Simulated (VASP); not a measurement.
# A slab model of Ni monolayer on Ta(100)

Aim: model Ni monolayer on Ta(100) by a slab and find how far its highest filled level lies below the vacuum.

Program: VASP 6.6.1. Level of theory: PBE, spin-polarised from a ferromagnetic start; plane waves and PAW (Ta, Ni). Results are calculated unless marked as measured.

## Step 1: The starting structure

The cell holds 12 atoms: 10 Ta and 2 Ni. Cell: a = 4.681 Å, b = 4.681 Å, c = 25.006 Å, α = 90.0°, β = 90.0°, γ = 90.0°. Vacuum lies along c.

## Step 2: Relaxing the slab

All atoms relax at the fixed cell.

INCAR reads:

```
SYSTEM = Ta5Ni
PREC = Normal
ENCUT = 300
EDIFF = 1E-05
NELM = 120
ISMEAR = -1
SIGMA = 0.1
LREAL = .FALSE.
ALGO = Fast
GGA = PE
NBANDS = 53
ISPIN = 2
MAGMOM = 0 0 0 0 0 0 0 0 0 0 1 1
LMAXMIX = 4
LORBIT = 11
LWAVE = .FALSE.
LCHARG = .FALSE.
KPAR = 4
IBRION = 2
NSW = 40
ISIF = 2
EDIFFG = -0.03
POTIM = 0.4
MAXMIX = 40
IDIPOL = 3
LDIPOL = .TRUE.
DIPOL = 0.5 0.5 0.504
```

POSCAR reads:

```
Ta5Ni
1.0
    4.6810468915      0.0000000000      0.0000000000
    0.0000000000      4.6810468915      0.0000000000
    0.0000000000      0.0000000000     25.0063058824
Ta Ni
10 2
Direct
    0.0000000000      0.5000000000      0.3399142616
    0.5000000000      0.0000000000      0.3399142616
    0.0000000000      0.0000000000      0.4060975679
    0.5000000000      0.5000000000      0.4060975679
    0.0000000000      0.5000000000      0.4722808741
    0.5000000000      0.0000000000      0.4722808741
    0.0000000000      0.0000000000      0.5384641803
    0.5000000000      0.5000000000      0.5384641803
    0.0000000000      0.5000000000      0.6046474866
    0.5000000000      0.0000000000      0.6046474866
    0.0000000000      0.0000000000      0.6600857384
    0.5000000000      0.5000000000      0.6600857384
```

KPOINTS reads:

```
Automatic mesh
0
Gamma
6 6 1
0 0 0
```

PAW data sets: Ta and Ni (PBE family, release 64).

Run with:

```bash
$ mpirun -np 4 vasp_std
```

Log:

```text
[banner, memory and clock lines left out]
running    4 mpi-ranks, on    1 nodes
 distrk:  each k-point on    1 cores,    4 groups
 distr:  one band on    1 cores,    1 groups

 POSCAR found type information on POSCAR TaNi
 POSCAR found :  2 types and      12 ions
 LDA part: xc-table for (Slater+PW92), standard interpolation
 POSCAR, INCAR and KPOINTS ok, starting setup
 FFT: planning ... GRIDC
 FFT: planning ... GRID_SOFT
 FFT: planning ... GRID
 WAVECAR not read
 entering main loop
       N       E                     dE             d eps       ncg     rms          rms(c)
DAV:   1     0.222758022710E+03    0.22276E+03   -0.18699E+04  2136   0.682E+02
DAV:   2    -0.978685629292E+02   -0.32063E+03   -0.29316E+03  2732   0.182E+02
DAV:   3    -0.138471206770E+03   -0.40603E+02   -0.38385E+02  2680   0.628E+01
DAV:   4    -0.141319606726E+03   -0.28484E+01   -0.27891E+01  3424   0.163E+01
DAV:   5    -0.141417602386E+03   -0.97996E-01   -0.97440E-01  3472   0.291E+00    0.572E+01
RMM:   6    -0.307380780774E+03   -0.16596E+03   -0.70648E+02  3271   0.121E+02    0.106E+02
RMM:   7    -0.203255661020E+03    0.10413E+03   -0.14277E+02  2388   0.400E+01    0.525E+01
RMM:   8    -0.278987690226E+03   -0.75732E+02   -0.15167E+02  2531   0.363E+01    0.414E+01
RMM:   9    -0.145693402377E+03    0.13329E+03   -0.87134E+01  2370   0.238E+01    0.680E+01
RMM:  10    -0.146619656399E+03   -0.92625E+00   -0.48695E+01  2393   0.342E+01    0.269E+01
RMM:  11    -0.137537782135E+03    0.90819E+01   -0.68926E+00  2283   0.111E+01    0.226E+01
RMM:  12    -0.132755634206E+03    0.47821E+01   -0.28680E+00  2409   0.424E+00    0.213E+01
RMM:  13    -0.132886556666E+03   -0.13092E+00   -0.11275E+00  2585   0.288E+00    0.208E+01
RMM:  14    -0.129475022681E+03    0.34115E+01   -0.16786E+00  2513   0.346E+00    0.188E+01
RMM:  15    -0.128320659283E+03    0.11544E+01   -0.87085E-01  2524   0.328E+00    0.170E+01
RMM:  16    -0.125822283112E+03    0.24984E+01   -0.14504E+00  2763   0.376E+00    0.136E+01
RMM:  17    -0.124562344232E+03    0.12599E+01   -0.63332E-01  2566   0.317E+00    0.106E+01
RMM:  18    -0.123680425858E+03    0.88192E+00   -0.52337E-01  2548   0.227E+00    0.732E+00
RMM:  19    -0.123582520922E+03    0.97905E-01   -0.18579E-01  2462   0.108E+00    0.650E+00
RMM:  20    -0.123253144879E+03    0.32938E+00   -0.80080E-01  2912   0.347E+00    0.120E+00
RMM:  21    -0.123254534814E+03   -0.13899E-02   -0.79595E-02  2199   0.135E+00    0.176E+00
RMM:  22    -0.123453322664E+03   -0.19879E+00   -0.28685E-01  2661   0.238E+00    0.423E+00
RMM:  23    -0.123422224307E+03    0.31098E-01   -0.37390E-02  2719   0.510E-01    0.361E+00
RMM:  24    -0.123391939474E+03    0.30285E-01   -0.12515E-02  2203   0.544E-01    0.217E+00
RMM:  25    -0.123428737640E+03   -0.36798E-01   -0.70425E-03  2400   0.220E-01    0.211E+00
RMM:  26    -0.123485491367E+03   -0.56754E-01   -0.10541E-02  2490   0.197E-01    0.216E+00
RMM:  27    -0.123563244025E+03   -0.77753E-01   -0.41839E-02  2849   0.465E-01    0.163E+00
RMM:  28    -0.123587328247E+03   -0.24084E-01   -0.19375E-02  2715   0.450E-01    0.584E-01
RMM:  29    -0.123624370633E+03   -0.37042E-01   -0.32855E-02  3015   0.658E-01    0.100E+00
RMM:  30    -0.123636057968E+03   -0.11687E-01   -0.52556E-03  2325   0.208E-01    0.632E-01
RMM:  31    -0.123634633062E+03    0.14249E-02   -0.38242E-03  2409   0.198E-01    0.114E-01
RMM:  32    -0.123635193832E+03   -0.56077E-03   -0.78266E-04  2379   0.777E-02    0.585E-02
RMM:  33    -0.123634805065E+03    0.38877E-03   -0.31661E-04  2384   0.453E-02    0.309E-02
RMM:  34    -0.123635334213E+03   -0.52915E-03   -0.17837E-04  2066   0.328E-02    0.347E-02
RMM:  35    -0.123635964714E+03   -0.63050E-03   -0.12253E-04  1874   0.228E-02    0.240E-02
RMM:  36    -0.123637125910E+03   -0.11612E-02   -0.11219E-04  1916   0.258E-02    0.337E-02
RMM:  37    -0.123637974594E+03   -0.84868E-03   -0.59808E-05  1648   0.219E-02    0.134E-02
RMM:  38    -0.123638465786E+03   -0.49119E-03   -0.25954E-05  1447   0.135E-02    0.128E-02
RMM:  39    -0.123638769643E+03   -0.30386E-03   -0.22015E-05  1421   0.183E-02    0.125E-02
RMM:  40    -0.123638797762E+03   -0.28120E-04   -0.12238E-05  1383   0.121E-02    0.910E-03
RMM:  41    -0.123638767330E+03    0.30432E-04   -0.55287E-06  1343   0.888E-03    0.924E-03
RMM:  42    -0.123638766583E+03    0.74728E-06   -0.32175E-06  1307   0.941E-03
   1 F= -.12363877E+03 E0= -.12340751E+03  d E =-.123639E+03  mag=     0.0024
 curvature:   0.00 expect dE= 0.000E+00 dE for cont linesearch  0.000E+00
 trial: gam= 0.00000 g(F)=  0.436E+00 g(S)=  0.000E+00 ort = 0.000E+00 (trialstep = 0.100E+01)
 search vector abs. value=  0.436E+00
 bond charge predicted
       N       E                     dE             d eps       ncg     rms          rms(c)
DAV:   1    -0.124024609476E+03   -0.38584E+00   -0.41232E+01  2130   0.220E+01    0.250E+00
RMM:   2    -0.124707130975E+03   -0.68252E+00   -0.14259E+00  2153   0.544E+00    0.717E+00
RMM:   3    -0.124402805540E+03    0.30433E+00   -0.22110E-01  2285   0.231E+00    0.575E+00
RMM:   4    -0.124024356683E+03    0.37845E+00   -0.63477E-01  2512   0.337E+00    0.225E+00
RMM:   5    -0.123995880368E+03    0.28476E-01   -0.54223E-02  2237   0.113E+00    0.663E-01
RMM:   6    -0.123991105738E+03    0.47746E-02   -0.24934E-02  2498   0.406E-01    0.419E-01
RMM:   7    -0.123988409911E+03    0.26958E-02   -0.80735E-03  2703   0.225E-01    0.282E-01
RMM:   8    -0.123987573645E+03    0.83627E-03   -0.27435E-03  2712   0.126E-01    0.166E-01
RMM:   9    -0.123988363627E+03   -0.78998E-03   -0.11820E-03  2566   0.103E-01    0.318E-01
RMM:  10    -0.123988224285E+03    0.13934E-03   -0.60212E-04  2238   0.118E-01    0.125E-01
RMM:  11    -0.123988210838E+03    0.13448E-04   -0.30425E-04  2379   0.476E-02    0.610E-02
RMM:  12    -0.123988239668E+03   -0.28830E-04   -0.87644E-05  2042   0.268E-02    0.716E-02
RMM:  13    -0.123988293693E+03   -0.54026E-04   -0.34268E-05  1604   0.248E-02    0.400E-02
RMM:  14    -0.123988353823E+03   -0.60130E-04   -0.55039E-05  1729   0.229E-02    0.205E-02
RMM:  15    -0.123988428874E+03   -0.75050E-04   -0.13160E-05  1353   0.153E-02    0.748E-03
RMM:  16    -0.123988557074E+03   -0.12820E-03   -0.81332E-06  1352   0.118E-02    0.119E-02
RMM:  17    -0.123988614298E+03   -0.57223E-04   -0.40376E-06  1314   0.877E-03    0.648E-03
RMM:  18    -0.123988654806E+03   -0.40508E-04   -0.30239E-06  1242   0.587E-03    0.639E-03
RMM:  19    -0.123988685602E+03   -0.30796E-04   -0.31694E-06  1247   0.587E-03    0.156E-03
RMM:  20    -0.123988698240E+03   -0.12638E-04   -0.19768E-06  1134   0.466E-03    0.278E-03
RMM:  21    -0.123988710244E+03   -0.12004E-04   -0.19083E-06  1057   0.395E-03    0.968E-04
RMM:  22    -0.123988712772E+03   -0.25273E-05   -0.71785E-07   776   0.298E-03
   2 F= -.12398871E+03 E0= -.12376384E+03  d E =-.349946E+00  mag=     0.0006
[... from here on, the cycles between the ionic steps are left out ...]
   3 F= -.12414695E+03 E0= -.12393135E+03  d E =-.508183E+00  mag=     0.0012
   4 F= -.12419388E+03 E0= -.12397890E+03  d E =-.469351E-01  mag=    -0.0010
   5 F= -.12422689E+03 E0= -.12401360E+03  d E =-.799361E-01  mag=    -0.0007
   6 F= -.12425246E+03 E0= -.12404060E+03  d E =-.255787E-01  mag=    -0.0006
   7 F= -.12428015E+03 E0= -.12407353E+03  d E =-.532686E-01  mag=     0.0005
   8 F= -.12428085E+03 E0= -.12407345E+03  d E =-.539676E-01  mag=    -0.0003
   9 F= -.12428397E+03 E0= -.12407927E+03  d E =-.311422E-02  mag=    -0.0004
 trial-energy change:   -0.003114  1 .order   -0.002996   -0.009521    0.003530
 step:   1.8079(harm=  1.7823)  dis= 0.01338  next Energy=  -124.284424 (dE=-0.357E-02)
 bond charge predicted
       N       E                     dE             d eps       ncg     rms          rms(c)
DAV:   1    -0.124284546630E+03   -0.58903E-03   -0.21078E-01  2260   0.155E+00    0.144E-01
RMM:   2    -0.124284376597E+03    0.17003E-03   -0.12728E-03  2154   0.155E-01    0.110E-02
RMM:   3    -0.124284428670E+03   -0.52072E-04   -0.41763E-04  2561   0.638E-02    0.816E-03
RMM:   4    -0.124284437579E+03   -0.89088E-05   -0.71203E-05  2009   0.262E-02
  10 F= -.12428444E+03 E0= -.12407906E+03  d E =-.358463E-02  mag=    -0.0003
 curvature:  -1.32 expect dE=-0.338E-03 dE for cont linesearch -0.205E-06
 trial: gam= 0.07173 g(F)=  0.257E-03 g(S)=  0.000E+00 ort = 0.300E-04 (trialstep = 0.232E+01)
 search vector abs. value=  0.291E-03
 reached required accuracy - stopping structural energy minimisation
```

The job ended after 9.8 min (4 MPI ranks of Intel Xeon Platinum 8259CL at 2.50GHz (Skylake/Cascade Lake), shared host; peak memory 1.6 GiB; 39 min of CPU time).

Lines that name or quote the potential files are left out of all logs, and their timing lines are given in words.

From OUTCAR (step 2):

```text
ion  position               nearest neighbor table
   1  0.000  0.500  0.340-   3 2.87   4 2.87   3 2.87   4 2.87   2 3.31   2 3.31   2 3.31   2 3.31
                             5 3.31
   2  0.500  0.000  0.340-   3 2.87   4 2.87   4 2.87   3 2.87   1 3.31   1 3.31   1 3.31   1 3.31
                             6 3.31
   3  0.000  0.000  0.406-   5 2.87   6 2.87   5 2.87   6 2.87   1 2.87   1 2.87   2 2.87   2 2.87
                             7 3.31   4 3.31   4 3.31   4 3.31   4 3.31
   4  0.500  0.500  0.406-   5 2.87   6 2.87   6 2.87   5 2.87   2 2.87   1 2.87   1 2.87   2 2.87
                             8 3.31   3 3.31   3 3.31   3 3.31   3 3.31
   5  0.000  0.500  0.472-   7 2.87   8 2.87   7 2.87   8 2.87   3 2.87   3 2.87   4 2.87   4 2.87
                             6 3.31   6 3.31   6 3.31   6 3.31   9 3.31   1 3.31
   6  0.500  0.000  0.472-   7 2.87   8 2.87   8 2.87   7 2.87   4 2.87   3 2.87   3 2.87   4 2.87
                             5 3.31   5 3.31   5 3.31   5 3.31  10 3.31   2 3.31
   7  0.000  0.000  0.538-   5 2.87   6 2.87   5 2.87   6 2.87   9 2.87   9 2.87  10 2.87  10 2.87
                            11 3.04   3 3.31   8 3.31   8 3.31   8 3.31   8 3.31
   8  0.500  0.500  0.538-   5 2.87   6 2.87   6 2.87   5 2.87   9 2.87  10 2.87  10 2.87   9 2.87
                            12 3.04   4 3.31   7 3.31   7 3.31   7 3.31   7 3.31
   9  0.000  0.500  0.605-  11 2.72  12 2.72  11 2.72  12 2.72   7 2.87   7 2.87   8 2.87   8 2.87
                            10 3.31  10 3.31  10 3.31  10 3.31   5 3.31
  10  0.500  0.000  0.605-  11 2.72  12 2.72  12 2.72  11 2.72   8 2.87   7 2.87   7 2.87   8 2.87
                             9 3.31   9 3.31   9 3.31   9 3.31   6 3.31
  11  0.000  0.000  0.660-   9 2.72  10 2.72   9 2.72  10 2.72   7 3.04
  12  0.500  0.500  0.660-   9 2.72  10 2.72  10 2.72   9 2.72   8 3.04

  LATTYP: Found a simple tetragonal cell.
 ALAT       =     4.6810468915
 C/A-ratio  =     5.3420327679

 Subroutine GETGRP returns: Found  8 space group operations
 (whereof  8 operations were pure point group operations)

The static configuration has the point symmetry C_4v.

 Found     10 irreducible k-points:

   k-points           NKPTS =     10   k-points in BZ     NKDIM =     10   number of bands    NBANDS=     53

   dimension x,y,z NGX =    20 NGY =   20 NGZ =  108
   dimension x,y,z NGXF=    40 NGYF=   40 NGZF=  216

   ENCUT  =  300.0 eV  22.05 Ry    4.70 a.u.   6.61  6.61 35.32*2*pi/ulx,y,z

   NELECT =      70.0000    total number of electrons

 k-points in reciprocal lattice and weights: Automatic mesh
   0.00000000  0.00000000  0.00000000       0.028
   0.16666667  0.00000000  0.00000000       0.111
   0.33333333  0.00000000  0.00000000       0.111
   0.50000000  0.00000000  0.00000000       0.056
   0.16666667  0.16666667  0.00000000       0.111
   0.33333333  0.16666667  0.00000000       0.222
   0.50000000  0.16666667  0.00000000       0.111
   0.33333333  0.33333333  0.00000000       0.111
   0.50000000  0.33333333  0.00000000       0.111
   0.50000000  0.50000000  0.00000000       0.028

 dipolmoment           0.000000      0.000000      0.095648 electrons x Angstroem

 average (electrostatic) potential at core
       1 -41.8039       2 -41.8039       3 -40.8323       4 -40.8323       5 -41.0819
       6 -41.0819       7 -41.0367       8 -41.0367       9 -41.7473      10 -41.7473
      11 -91.4742      12 -91.4742

 E-fermi :  -0.1497

 spin component 1
 k-point     1 :       0.0000    0.0000    0.0000
  band No.  band energies     occupation
    ...
     29      -0.8764      0.99930
     30      -0.7404      0.99729
     31      -0.4100      0.93105
     32      -0.4100      0.93105
     33      -0.1766      0.56670
     34       0.3213      0.00892
     35       0.3213      0.00892
     36       0.3557      0.00634
     37       0.5378      0.00103
     38       0.5378      0.00103
    ...

 k-point     2 :       0.1667    0.0000    0.0000
  band No.  band energies     occupation
    ...
     29      -0.9516      0.99967
     30      -0.8723      0.99927
     31      -0.7168      0.99657
     32      -0.5262      0.97735
     33      -0.5028      0.97156
     34      -0.0133      0.20352
     35       0.0156      0.16059
     36       0.1268      0.05919
     37       0.2931      0.01179
     38       0.5960      0.00058
    ...

 k-point     3 :       0.3333    0.0000    0.0000
  band No.  band energies     occupation
    ...
     31      -1.0091      0.99981
     32      -0.9507      0.99967
     33      -0.5991      0.98894
     34      -0.5391      0.98004
     35      -0.4653      0.95912
     36      -0.1392      0.47378
     37      -0.1368      0.46774
     38       0.1021      0.07457
     39       0.4615      0.00221
     40       0.5134      0.00132
    ...

 k-point     4 :       0.5000    0.0000    0.0000
  band No.  band energies     occupation
    ...
     32      -1.0816      0.99991
     33      -0.9093      0.99950
     34      -0.9093      0.99950
     35      -0.7472      0.99746
     36      -0.7472      0.99746
     37      -0.0804      0.33333
     38      -0.0804      0.33333
     39       0.4064      0.00383
     40       0.4064      0.00383
     41       0.6183      0.00046
    ...

 k-point     5 :       0.1667    0.1667    0.0000
  band No.  band energies     occupation
    ...
     31      -0.6626      0.99411
     32      -0.5785      0.98645
     33      -0.5563      0.98313
     34      -0.4345      0.94520
     35      -0.2915      0.80490
     36      -0.1026      0.38423
     37       0.2128      0.02596
     38       0.3574      0.00623
     39       0.5621      0.00081
     40       0.6560      0.00032
    ...

 k-point     6 :       0.3333    0.1667    0.0000
  band No.  band energies     occupation
    ...
     31      -0.7298      0.99698
     32      -0.6960      0.99577
     33      -0.5929      0.98825
     34      -0.5066      0.97258
     35      -0.4233      0.93906
     36      -0.1473      0.49396
     37      -0.0248      0.22277
     38       0.1425      0.05104
     39       0.2776      0.01375
     40       0.3711      0.00544
    ...

  Total       -6.2760754     -6.2760754     -0.5962898      0.0000000      0.0000000      0.0000000
  in kB      -18.3511471    -18.3511471     -1.7435420      0.0000000      0.0000000      0.0000000
  external PRESSURE =     -12.8152787 kB  Pullay stress =       0.0000000 kB

  energy-cutoff  :      300.00
  volume of cell :      547.94
      direct lattice vectors                 reciprocal lattice vectors
     4.681046892  0.000000000  0.000000000     0.213627426  0.000000000  0.000000000
     0.000000000  4.681046892  0.000000000     0.000000000  0.213627426  0.000000000
     0.000000000  0.000000000 25.006305882     0.000000000  0.000000000  0.039989913

 POSITION                                       TOTAL-FORCE (eV/Angst)
 -----------------------------------------------------------------------------------
      0.00000      2.34052      8.72176         0.000000     -0.000000      0.010764
      2.34052      0.00000      8.72176         0.000000     -0.000000      0.010764
      0.00000      0.00000     10.14667         0.000000     -0.000000      0.029648
      2.34052      2.34052     10.14667         0.000000     -0.000000      0.029648
      0.00000      2.34052     11.81532         0.000000     -0.000000     -0.025898
      2.34052      0.00000     11.81532         0.000000     -0.000000     -0.025898
      0.00000      0.00000     13.48042         0.000000     -0.000000     -0.019209
      2.34052      2.34052     13.48042         0.000000     -0.000000     -0.019209
      0.00000      2.34052     15.10921         0.000000     -0.000000      0.027644
      2.34052      0.00000     15.10921         0.000000     -0.000000      0.027644
      0.00000      0.00000     16.28292         0.000000      0.000000     -0.022950
      2.34052      2.34052     16.28292        -0.000000      0.000000     -0.022950
 -----------------------------------------------------------------------------------
    total drift:                               -0.000000      0.000000     -0.008684

  FREE ENERGIE OF THE ION-ELECTRON SYSTEM (eV)
  ---------------------------------------------------
  free  energy   TOTEN  =      -124.2844375786 eV

  energy  without entropy=     -123.8736767980  energy(sigma->0) =     -124.07905719

 reached required accuracy - stopping structural energy minimisation

 vacuum level on the upper side and lower side of the slab         4.345         3.575

 total charge
# of ion       s       p       d       tot
------------------------------------------
    1        0.748   0.479   3.233   4.460
    2        0.748   0.479   3.233   4.460
    3        0.737   0.725   3.538   4.999
    4        0.737   0.725   3.538   4.999
    5        0.702   0.740   3.351   4.793
    6        0.702   0.740   3.351   4.793
    7        0.714   0.715   3.409   4.839
    8        0.714   0.715   3.409   4.839
    9        0.710   0.665   3.242   4.617
   10        0.710   0.665   3.242   4.617
   11        0.537   0.278   8.361   9.175
   12        0.537   0.278   8.361   9.175
--------------------------------------------------
tot          8.295   7.204  50.265  65.764

 magnetization (x)
# of ion       s       p       d       tot
------------------------------------------
    1        0.000   0.000   0.000   0.000
    2        0.000   0.000   0.000   0.000
    3        0.000  -0.000   0.000   0.000
    4        0.000  -0.000   0.000   0.000
    5        0.000  -0.000  -0.000  -0.000
    6        0.000  -0.000  -0.000  -0.000
    7       -0.000  -0.000  -0.000  -0.000
    8       -0.000  -0.000  -0.000  -0.000
    9       -0.000  -0.000  -0.000  -0.000
   10       -0.000  -0.000  -0.000  -0.000
   11       -0.000  -0.000  -0.000  -0.000
   12       -0.000  -0.000  -0.000  -0.000
--------------------------------------------------
tot         -0.000  -0.000  -0.000  -0.000

[... 6 further parts left out ...]
```

The moments of the start collapse, so the state is non-magnetic; other starts or orders were not tried. LASPH is off, so gradient terms of the non-spherical density inside the spheres are left out; for open d or f shells this can shift gaps and moments. The data set Ta keeps the semicore shell frozen, which is cheaper and a little less accurate. The run keeps the 8 symmetry operations of its start, so it cannot find a distortion of lower symmetry.

(Continued in part 2 of 3.)

[Lines on the potential files, build, host, timing and source positions are cut from VASP's logs without a mark.]

[Logs are printed without paths, hosts, clocks, repeated set-up lines and the standing remarks that a program may print on its own settings, such as how far it seeks lower states.]

[Hosts, paths, dates, database ids (printed as entryN), source tags and the programs' standing remarks are cut or masked in the printed files.]

[In band tables of VASP the shares of atoms and orbitals are scaled to a sum of 1 inside the atoms' spheres.]

[Runs that stopped without an error message from VASP are left out.]
